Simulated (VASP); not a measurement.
Consider the following.

```xyz
2
Lattice="0.0000 3.0100 3.0100 3.0100 0.0000 3.0100 3.0100 3.0100 0.0000" Properties=species:S:1:pos:R:3 pbc="T T T"
Sr     0.0000     0.0000     0.0000
S      3.0100     3.0100     3.0100
```

All values below come from PBE GGA, VASP's PBE PAW potentials (set 64) (plane waves; VASP). Numerical set-up: 400 eV cut-off, KSPACING 0.16 per Å, Gaussian smearing of 0.050 eV, potentials Sr_sv S.

Gaps are read on the run's mesh, which can miss a band edge.

**Question.** What does the run give for the energy per atom (σ→0), pressure, band gap (on the k-mesh) with the smallest direct gap where there is one?

**Answer.** 
```
Item                                                  Value
-----------------------------------  ----------------------
band gap (on the k-mesh)                            2.46 eV
smallest direct gap (on the k-mesh)                 2.93 eV
energy per atom (σ→0)                -485.1 kJ/mol of atoms
pressure                                           1.07 GPa
```

Total energies compare only between runs with the same potentials, cut-off and functional.

The compound is SrS in the rock salt structure. The cell was not relaxed at this level. The run is one of a series of settings (KGAMMA = .TRUE., KSPACING = 0.16, KPOINTS file removed against the base run), some of them coarse on purpose.
